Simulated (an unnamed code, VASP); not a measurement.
# WS2: VASP beside the unnamed code, part 2 of 3

Wanted: the spread between two codes on one cell, functional and k mesh. The cell is taken from a series of runs on this material, whose earlier steps may have relaxed, scaled, displaced or heated it; both programs get it as it stands.

VASP 6.6.1 and the unnamed code.

So far: Set-up; the unnamed code: zone-centre phonons, PBEsol, pair 1.

## (3) VASP: zone-centre phonons, PBEsol, pair 1

Level of this step: PBEsol, no spin polarisation; plane waves and PAW (W, S) (VASP).

The same cell, functional and mesh now go to VASP, with its own data sets.

Lines of VASP's logs that name or quote its potential files are left out.

Input file INCAR:

```
SYSTEM = WS2
PREC = Accurate
ENCUT = 600
EDIFF = 1E-08
NELM = 120
ISMEAR = 0
SIGMA = 0.01
LREAL = .FALSE.
ALGO = Normal
GGA = PS
NBANDS = 15
LASPH = .TRUE.
LORBIT = 11
LWAVE = .FALSE.
LCHARG = .FALSE.
ISIF = 2
IBRION = 8
GGA_COMPAT = .FALSE.
EFERMI = MIDGAP
NELMDL = -8
KPAR = 2
```

Input file POSCAR:

```
WS2
1.0
    3.1458467052      0.0000000000      0.0000000000
   -1.5729233526      2.6426516682      0.0000000000
    0.0000000000      0.0000000000     30.0000000000
W S
1 2
Direct
    0.3319844028      0.6639688057      0.3333333333
    0.6673411319      0.3346822639      0.3861432847
    0.6673411319      0.3346822639      0.2805233818
```

Input file KPOINTS:

```
Automatic mesh
0
Gamma
12 12 1
0 0 0
```

The projector-augmented-wave data sets are W and S (PBE family, release 64).

On the command line:

```
$ mpirun -np 2 vasp_std
```

Numbers of over 12 decimals in the logs are rounded to 6 here.

The program printed:

```text
[banner, memory and clock lines left out]
running    2 mpi-ranks, on    1 nodes
 distrk:  each k-point on    1 cores,    2 groups
 distr:  one band on    1 cores,    1 groups

 POSCAR found type information on POSCAR W S
 POSCAR found :  2 types and       3 ions
|                                                                             |
|               ----> ADVICE to this user running VASP <----                  |
|                                                                             |
|     You enforced a specific xc type in the INCAR file but a different       |
|     [... a line on the potential file left out ...]
|     I HOPE YOU KNOW WHAT YOU ARE DOING!                                     |
|                                                                             |

 LDA part: xc-table for (Slater+PW92), standard interpolation
 POSCAR, INCAR and KPOINTS ok, starting setup
 FFT: planning ... GRIDC
 FFT: planning ... GRID_SOFT
 FFT: planning ... GRID
 WAVECAR not read
 entering main loop
       N       E                     dE             d eps       ncg     rms          rms(c)
DAV:   1     0.146497801850E+03    0.14650E+03   -0.61703E+03  1290   0.948E+02
DAV:   2    -0.830465246364E+01   -0.15480E+03   -0.14392E+03  2290   0.172E+02
DAV:   3    -0.262050982079E+02   -0.17900E+02   -0.17751E+02  1815   0.734E+01
DAV:   4    -0.265614350254E+02   -0.35634E+00   -0.35515E+00  1728   0.128E+01
DAV:   5    -0.265699976491E+02   -0.85626E-02   -0.85552E-02  1795   0.190E+00
DAV:   6    -0.265703952294E+02   -0.39758E-03   -0.39757E-03  1765   0.410E-01
DAV:   7    -0.265704084996E+02   -0.13270E-04   -0.13269E-04  1876   0.696E-02
DAV:   8    -0.265704090638E+02   -0.56424E-06   -0.56421E-06  1803   0.139E-02    0.301E+01
DAV:   9    -0.255030791696E+02    0.10673E+01   -0.26528E+00  1935   0.118E+01    0.134E+01
DAV:  10    -0.253497927381E+02    0.15329E+00   -0.10890E+00  1661   0.804E+00    0.585E+00
DAV:  11    -0.252764017799E+02    0.73391E-01   -0.16674E-01  1598   0.363E+00    0.102E+00
DAV:  12    -0.252752012842E+02    0.12005E-02   -0.31794E-02  1836   0.122E+00    0.598E-01
DAV:  13    -0.252728578531E+02    0.23434E-02   -0.96296E-03  1752   0.707E-01    0.184E-01
DAV:  14    -0.252728346796E+02    0.23174E-04   -0.74401E-04  1703   0.222E-01    0.417E-02
[...]
DAV:  24    -0.252732500711E+02   -0.36816E-05   -0.88406E-08  1677   0.707E-04    0.130E-04
DAV:  25    -0.252732521818E+02   -0.21108E-05   -0.47581E-08  1525   0.486E-04    0.152E-04
DAV:  26    -0.252732529751E+02   -0.79325E-06   -0.88226E-09  1532   0.260E-04    0.931E-05
DAV:  27    -0.252732531862E+02   -0.21114E-06   -0.34285E-10  1408   0.129E-04    0.686E-05
DAV:  28    -0.252732532306E+02   -0.44395E-07    0.59211E-10  1345   0.510E-05    0.372E-05
DAV:  29    -0.252732532536E+02   -0.22959E-07    0.64652E-10  1128   0.361E-05    0.101E-05
DAV:  30    -0.252732532638E+02   -0.10224E-07    0.68390E-10  1261   0.240E-05    0.121E-05
DAV:  31    -0.252732532646E+02   -0.75397E-09    0.75002E-10  1247   0.868E-06
   1 F= -.25273253E+02 E0= -.25273253E+02  d E =0.000000E+00
 Linear response reoptimize wavefunctions to high precision
DAV:   1    -0.252732532652E+02   -0.68894E-09    0.74596E-10  1121   0.587E-06
DAV:   2    -0.252732532653E+02   -0.21828E-10    0.75020E-10  1317   0.208E-06
 Linear response DOF=           6
 Linear response progress:
  Degree of freedom:   1/  6
       N       E                     dE             d eps       ncg     rms          rms(c)
RMM:   1    -0.113281190718E+00   -0.11328E+00   -0.10227E-01  4260   0.180E+00
RMM:   2    -0.108396598329E+00    0.48846E-02   -0.34919E-03  3509   0.377E-01    0.189E-01
RMM:   3    -0.107791728235E+00    0.60487E-03   -0.35019E-04  3486   0.103E-01    0.113E-01
RMM:   4    -0.107584586957E+00    0.20714E-03   -0.41189E-04  3466   0.121E-01    0.151E-02
RMM:   5    -0.107619997449E+00   -0.35410E-04   -0.65027E-06  3835   0.172E-02    0.358E-03
RMM:   6    -0.107627356492E+00   -0.73590E-05   -0.23989E-07  3846   0.308E-03    0.615E-04
RMM:   7    -0.107625555334E+00    0.18012E-05    0.74062E-08  4027   0.789E-04    0.226E-04
RMM:   8    -0.107624604673E+00    0.95066E-06    0.14934E-07  4007   0.273E-04    0.774E-05
RMM:   9    -0.107624301221E+00    0.30345E-06   -0.94728E-09  4095   0.107E-04    0.309E-05
RMM:  10    -0.107624337851E+00   -0.36631E-07   -0.14399E-09  4033   0.632E-05    0.415E-06
RMM:  11    -0.107624353032E+00   -0.15181E-07   -0.13036E-08  4226   0.355E-05    0.217E-06
RMM:  12    -0.107624359498E+00   -0.64664E-08    0.25987E-09  3968   0.303E-05    0.534E-07
 first order change of Fermi-energy   0.32922E-03
 force on displaced ion       1 direction 1 : -22.559  -0.012   0.000
 Linear response progress:
  Degree of freedom:   2/  6
       N       E                     dE             d eps       ncg     rms          rms(c)
RMM:   1    -0.114041308818E+00   -0.11404E+00   -0.10553E-01  2433   0.182E+00
RMM:   2    -0.109045695143E+00    0.49956E-02   -0.35636E-03  2048   0.376E-01    0.193E-01
RMM:   3    -0.108373512580E+00    0.67218E-03   -0.39932E-04  2015   0.109E-01    0.115E-01
RMM:   4    -0.108133337580E+00    0.24018E-03   -0.47001E-04  2048   0.127E-01    0.163E-02
RMM:   5    -0.108166787991E+00   -0.33450E-04   -0.71583E-06  2288   0.180E-02    0.583E-03
[...]
N       E                     dE             d eps       ncg     rms          rms(c)
RMM:   1    -0.175754285068E+00   -0.17575E+00   -0.18251E-01  2928   0.205E+00
RMM:   2    -0.154634366288E+00    0.21120E-01   -0.63367E-03  2073   0.581E-01    0.208E-01
RMM:   3    -0.153957313615E+00    0.67705E-03   -0.58256E-04  2186   0.145E-01    0.123E-01
RMM:   4    -0.153830660071E+00    0.12665E-03   -0.45183E-04  2112   0.119E-01    0.410E-02
RMM:   5    -0.153920640301E+00   -0.89980E-04   -0.34527E-05  2249   0.331E-02    0.186E-02
RMM:   6    -0.153974786201E+00   -0.54146E-04   -0.63980E-06  2187   0.152E-02    0.518E-03
RMM:   7    -0.153959821240E+00    0.14965E-04   -0.61392E-09  2219   0.431E-03    0.183E-03
RMM:   8    -0.153961212401E+00   -0.13912E-05   -0.17126E-07  2236   0.109E-03    0.292E-04
RMM:   9    -0.153960644762E+00    0.56764E-06   -0.70736E-08  2371   0.344E-04    0.107E-04
RMM:  10    -0.153960514272E+00    0.13049E-06   -0.31628E-08  2277   0.318E-04    0.615E-05
RMM:  11    -0.153960489328E+00    0.24944E-07   -0.10426E-07  2381   0.170E-04    0.555E-05
RMM:  12    -0.153960544478E+00   -0.55151E-07   -0.55477E-08  2424   0.150E-04    0.235E-05
RMM:  13    -0.153960591640E+00   -0.47162E-07   -0.28709E-08  2402   0.108E-04    0.179E-05
RMM:  14    -0.153960589989E+00    0.16510E-08    0.15568E-08  2522   0.818E-05    0.931E-06
 first order change of Fermi-energy  -0.17151E-06
 force on displaced ion       1 direction 3 :   0.000   0.000 -34.909
 Linear response progress:
  Degree of freedom:   4/  6
       N       E                     dE             d eps       ncg     rms          rms(c)
RMM:   1    -0.926234298062E-01   -0.92623E-01    0.37568E-03  5305   0.207E+00
RMM:   2    -0.913487034440E-01    0.12747E-02   -0.22181E-03  3630   0.381E-01    0.129E-01
RMM:   3    -0.915541261511E-01   -0.20542E-03   -0.11721E-04  3678   0.687E-02    0.749E-02
RMM:   4    -0.918418088308E-01   -0.28768E-03   -0.76458E-05  3792   0.468E-02    0.137E-02
RMM:   5    -0.917829631308E-01    0.58846E-04   -0.37435E-06  3990   0.112E-02    0.511E-03
RMM:   6    -0.917605713317E-01    0.22392E-04   -0.37959E-07  4013   0.337E-03    0.240E-03
RMM:   7    -0.917700958889E-01   -0.95246E-05   -0.31813E-08  3941   0.138E-03    0.576E-04
RMM:   8    -0.917690801303E-01    0.10158E-05    0.19336E-07  4163   0.356E-04    0.152E-04
RMM:   9    -0.917685855941E-01    0.49454E-06    0.16111E-08  4170   0.135E-04    0.885E-05
RMM:  10    -0.917684601469E-01    0.12545E-06   -0.74506E-08  4208   0.861E-05    0.180E-05
RMM:  11    -0.917684920067E-01   -0.31860E-07   -0.95681E-09  4371   0.697E-05    0.317E-06
RMM:  12    -0.917684944226E-01   -0.24160E-08   -0.27697E-08  4250   0.649E-05    0.950E-07
 first order change of Fermi-energy  -0.22804E-03
 force on displaced ion       2 direction 1 : -10.882  -0.001  -0.001
 Linear response progress:
  Degree of freedom:   5/  6
       N       E                     dE             d eps       ncg     rms          rms(c)
RMM:   1    -0.916849765391E-01   -0.91685E-01   -0.13150E-03  3049   0.206E+00
RMM:   2    -0.901758939320E-01    0.15091E-02   -0.22381E-03  2108   0.379E-01    0.127E-01
RMM:   3    -0.903730039145E-01   -0.19711E-03   -0.10945E-04  2121   0.674E-02    0.744E-02
RMM:   4    -0.906517483404E-01   -0.27874E-03   -0.69161E-05  2216   0.452E-02    0.134E-02
RMM:   5    -0.906079817507E-01    0.43767E-04   -0.25716E-06  2333   0.106E-02    0.669E-03
RMM:   6    -0.905744383515E-01    0.33543E-04   -0.10452E-06  2262   0.493E-03    0.225E-03
RMM:   7    -0.905746220601E-01   -0.18371E-06    0.10273E-08  2379   0.961E-04    0.145E-03
RMM:   8    -0.905837583874E-01   -0.91363E-05   -0.38759E-08  2188   0.115E-03    0.355E-04
RMM:   9    -0.905831021174E-01    0.65627E-06    0.87090E-10  2425   0.291E-04    0.153E-04
RMM:  10    -0.905826965314E-01    0.40559E-06    0.96780E-09  2421   0.987E-05    0.662E-05
RMM:  11    -0.905825458213E-01    0.15071E-06   -0.44181E-08  2410   0.831E-05    0.135E-05
RMM:  12    -0.905825534363E-01   -0.76150E-08    0.56418E-08  2559   0.622E-05    0.667E-06
 first order change of Fermi-energy  -0.16210E+00
 force on displaced ion       2 direction 2 :   0.000 -11.282  -0.510
 Linear response progress:
  Degree of freedom:   6/  6
       N       E                     dE             d eps       ncg     rms          rms(c)
RMM:   1    -0.164787247766E+00   -0.16479E+00    0.17917E-02  3060   0.218E+00
RMM:   2    -0.161103673028E+00    0.36836E-02   -0.33309E-03  2119   0.439E-01    0.381E-01
RMM:   3    -0.161011665483E+00    0.92008E-04   -0.44422E-04  2200   0.132E-01    0.276E-01
RMM:   4    -0.161191163387E+00   -0.17950E-03   -0.32501E-04  2186   0.856E-02    0.503E-02
RMM:   5    -0.161157694701E+00    0.33469E-04   -0.11105E-04  2157   0.541E-02    0.188E-02
RMM:   6    -0.161150406224E+00    0.72885E-05   -0.40758E-06  2236   0.132E-02    0.492E-03
RMM:   7    -0.161149846405E+00    0.55982E-06   -0.24812E-07  2323   0.298E-03    0.288E-03
RMM:   8    -0.161154701996E+00   -0.48556E-05   -0.95757E-09  2338   0.938E-04    0.126E-03
RMM:   9    -0.161160904792E+00   -0.62028E-05   -0.31194E-08  2256   0.840E-04    0.345E-04
RMM:  10    -0.161162848268E+00   -0.19435E-05    0.68190E-08  2337   0.404E-04    0.310E-04
RMM:  11    -0.161165665856E+00   -0.28176E-05    0.41746E-08  2432   0.524E-04    0.179E-04
RMM:  12    -0.161168484365E+00   -0.28185E-05   -0.26922E-07  2501   0.467E-04    0.656E-05
RMM:  13    -0.161168679584E+00   -0.19522E-06   -0.10939E-07  2519   0.199E-04    0.700E-05
RMM:  14    -0.161168838053E+00   -0.15847E-06   -0.54429E-07  2558   0.218E-04    0.202E-05
[...]
RMM:  18    -0.161168987100E+00   -0.21969E-07   -0.22310E-07  2575   0.694E-05    0.182E-06
RMM:  19    -0.161168990424E+00   -0.33244E-08   -0.17325E-07  2399   0.596E-05    0.188E-06
RMM:  20    -0.161168996761E+00   -0.63365E-08   -0.14870E-07  2330   0.581E-05    0.115E-06
RMM:  21    -0.161168996393E+00    0.36756E-09   -0.13785E-07  2266   0.561E-05    0.604E-07
RMM:  22    -0.161168995733E+00    0.66027E-09   -0.13813E-07  2016   0.545E-05    0.335E-07
RMM:  23    -0.161168996256E+00   -0.52301E-09   -0.13142E-07  2108   0.543E-05    0.180E-07
RMM:  24    -0.161168996450E+00   -0.19445E-09   -0.13067E-07  1777   0.538E-05    0.106E-07
RMM:  25    -0.161168996593E+00   -0.14295E-09   -0.13042E-07  1694   0.538E-05    0.351E-08
 first order change of Fermi-energy  -0.35117E+00
 force on displaced ion       2 direction 3 :   0.000  -0.512 -19.291
 Linear response finished
```

From OUTCAR (step 3):

```text
ion  position               nearest neighbor table
   1  0.332  0.664  0.333-   2 2.38   3 2.38   2 2.40   2 2.40   3 2.40   3 2.40
   2  0.667  0.335  0.386-   1 2.38   1 2.40   1 2.40
   3  0.667  0.335  0.281-   1 2.38   1 2.40   1 2.40

  LATTYP: Found a base centered orthorhombic cell.
 ALAT       =     3.1458467052
 B/A-ratio  =     1.6800892833
 C/A-ratio  =     9.5363833051

 Subroutine GETGRP returns: Found  4 space group operations
 (whereof  2 operations were pure point group operations)

The static configuration has the point symmetry C_1h.
 The point group associated with its full space group is C_2v.

 Found     43 irreducible k-points:

   k-points           NKPTS =     43   k-points in BZ     NKDIM =     43   number of bands    NBANDS=     15

   dimension x,y,z NGX =    28 NGY =   28 NGZ =  240
   dimension x,y,z NGXF=    56 NGYF=   56 NGZF=  480

   ENCUT  =  600.0 eV  44.10 Ry    6.64 a.u.   6.28  6.14 59.92*2*pi/ulx,y,z

   NELECT =      18.0000    total number of electrons

 k-points in reciprocal lattice and weights: Automatic mesh
   0.00000000  0.00000000  0.00000000       0.007
   0.08333333  0.00000000  0.00000000       0.028
   0.16666667  0.00000000  0.00000000       0.028
   0.25000000  0.00000000  0.00000000       0.028
   0.33333333  0.00000000  0.00000000       0.028
   0.41666667  0.00000000  0.00000000       0.028
   0.50000000  0.00000000  0.00000000       0.014
   0.00000000  0.08333333  0.00000000       0.014
   0.08333333  0.08333333  0.00000000       0.028
[...]
0.16666667  0.41666667  0.00000000       0.014
   0.00000000  0.50000000  0.00000000       0.007

 average (electrostatic) potential at core
       1 -48.4369       2 -94.6796       3 -94.6796

  Total        0.4118350      2.5356363     -0.0472835      0.0000000      0.0000000      0.0000000
  in kB        2.6456666     16.2891643     -0.3037536      0.0000000      0.0000000      0.0000000
  external PRESSURE =       6.2103591 kB  Pullay stress =       0.0000000 kB

  energy-cutoff  :      600.00
  volume of cell :      249.40
      direct lattice vectors                 reciprocal lattice vectors
     3.145846705  0.000000000  0.000000000     0.317879444  0.189203899  0.000000000
    -1.572923353  2.642651668  0.000000000     0.000000000  0.378407799  0.000000000
     0.000000000  0.000000000 30.000000000     0.000000000  0.000000000  0.033333333

 POSITION                                       TOTAL-FORCE (eV/Angst)
 -----------------------------------------------------------------------------------
     -0.00000      1.75464     10.00000        -0.000000     -0.003926      0.000000
      1.57292      0.88445     11.58430         0.000000      0.001963     -0.012430
      1.57292      0.88445      8.41570         0.000000      0.001963      0.012430
 -----------------------------------------------------------------------------------
    total drift:                                0.000000     -0.000163      0.000003

 Eigenvectors and eigenvalues of the dynamical matrix
 ----------------------------------------------------

   1 f  =   13.405557 THz    84.229598 2PiTHz  447.161242 cm-1    55.440903 meV
             X         Y         Z           dx          dy          dz
     -0.000000  1.754638 10.000000     0.000000    0.000000   -0.507862
      1.572923  0.884449 11.584299    -0.000000    0.035988    0.608065
      1.572923  0.884449  8.415701    -0.000000   -0.035988    0.608065

   2 f  =   12.705011 THz    79.827937 2PiTHz  423.793545 cm-1    52.543679 meV
             X         Y         Z           dx          dy          dz
     -0.000000  1.754638 10.000000     0.000000   -0.050538    0.000000
      1.572923  0.884449 11.584299    -0.000000    0.060664    0.703593
      1.572923  0.884449  8.415701    -0.000000    0.060664   -0.703593

   3 f  =   10.970155 THz    68.927518 2PiTHz  365.924991 cm-1    45.368896 meV
             X         Y         Z           dx          dy          dz
     -0.000000  1.754638 10.000000     0.000000   -0.506053    0.000000
      1.572923  0.884449 11.584299    -0.000000    0.605804   -0.070407
      1.572923  0.884449  8.415701    -0.000000    0.605804    0.070407

   4 f  =   10.768548 THz    67.660780 2PiTHz  359.200084 cm-1    44.535114 meV
             X         Y         Z           dx          dy          dz
     -0.000000  1.754638 10.000000    -0.508541    0.000000   -0.000000
      1.572923  0.884449 11.584299     0.608845    0.000000    0.000000
      1.572923  0.884449  8.415701     0.608845    0.000000   -0.000000

   5 f  =    9.066727 THz    56.967926 2PiTHz  302.433458 cm-1    37.496953 meV
             X         Y         Z           dx          dy          dz
     -0.000000  1.754638 10.000000     0.000000    0.000000   -0.025972
      1.572923  0.884449 11.584299    -0.000000   -0.706190    0.030949
      1.572923  0.884449  8.415701     0.000000    0.706190    0.030949

   6 f  =    8.939246 THz    56.166936 2PiTHz  298.181134 cm-1    36.969732 meV
             X         Y         Z           dx          dy          dz
     -0.000000  1.754638 10.000000    -0.000000   -0.000000    0.000000
      1.572923  0.884449 11.584299     0.707107   -0.000000   -0.000000
      1.572923  0.884449  8.415701    -0.707107    0.000000    0.000000

   7 f/i=    0.000014 THz     0.000091 2PiTHz    0.000483 cm-1     0.000060 meV
             X         Y         Z           dx          dy          dz
     -0.000000  1.754638 10.000000     0.861038    0.000000   -0.000000
      1.572923  0.884449 11.584299     0.359593    0.000000   -0.000000
      1.572923  0.884449  8.415701     0.359593    0.000000   -0.000000

   8 f/i=    0.001004 THz     0.006305 2PiTHz    0.033474 cm-1     0.004150 meV
             X         Y         Z           dx          dy          dz
     -0.000000  1.754638 10.000000     0.000000   -0.000000    0.861047
      1.572923  0.884449 11.584299     0.000000   -0.000075    0.359582
      1.572923  0.884449  8.415701     0.000000    0.000075    0.359582

   9 f/i=    0.001524 THz     0.009574 2PiTHz    0.050829 cm-1     0.006302 meV
             X         Y         Z           dx          dy          dz
     -0.000000  1.754638 10.000000    -0.000000    0.861021    0.000000
      1.572923  0.884449 11.584299    -0.000000    0.359613   -0.000083
      1.572923  0.884449  8.415701    -0.000000    0.359613    0.000083

 ELASTIC MODULI CONTR FROM IONIC RELAXATION (kBar)
 Direction    XX          YY          ZZ          XY          YZ          ZX
 --------------------------------------------------------------------------------
 XX        -119.8288    -80.8598   -265.1142     -0.0000      0.0000      0.0000
 YY         -80.8598   -113.8535   -253.7336     -0.0000      0.0000      0.0000
 ZZ        -265.1142   -253.7336   -681.0086     -0.0000      0.0000      0.0000
 XY          -0.0000     -0.0000     -0.0000     -6.9904      0.0000     -0.0000
 YZ           0.0000      0.0000      0.0000      0.0000   -357.9359     -0.0000
 ZX           0.0000      0.0000      0.0000     -0.0000     -0.0000   -311.6546
 --------------------------------------------------------------------------------
```

## (4) Side by side

Known differences besides the potentials themselves: fixed occupations in the unnamed code, narrow Gaussian smearing in VASP; the unnamed code cuts the interaction across the vacuum, VASP repeats the sheet without a dipole correction; the data sets hold 26 valence electrons in the unnamed code (on its PAW soft_1 files) and 18 in VASP; the cutoff is 420 eV in the unnamed code and 600 eV in VASP; the unnamed code makes its cores anew for this functional, VASP keeps those of its PBE data sets. Total energies have different zeros and are not compared.

The two programs side by side:

```
             quantity  unnamed  VASP  difference
optical mode 1 (cm⁻¹)   296.1  298.2     -0.71 %
optical mode 2 (cm⁻¹)   300.3  302.4     -0.72 %
optical mode 3 (cm⁻¹)   356.9  359.2     -0.65 %
optical mode 4 (cm⁻¹)   363.5  365.9     -0.65 %
optical mode 5 (cm⁻¹)   419.0  423.8     -1.12 %
optical mode 6 (cm⁻¹)   444.7  447.2     -0.56 %
```

Modes are paired by rising frequency, not by their patterns, so a pair may set unlike modes beside each other; they are those without the splitting of longitudinal modes. Where the cell holds vacuum, a pressure given here is an average over it and none of the material.

(Part 2 of 3 ends here.)

[Lines on the potential files, build, host, timing and source positions are cut from VASP's logs without a mark.]

[Logs are printed without paths, hosts, clocks, repeated set-up lines and the standing remarks that a program may print on its own settings, such as how far it seeks lower states.]

[Hosts, paths, dates, database ids (printed as entryN), source tags and the programs' standing remarks are cut or masked in the printed files.]

[VASP runs that did not converge can be left out without a line of their own.]
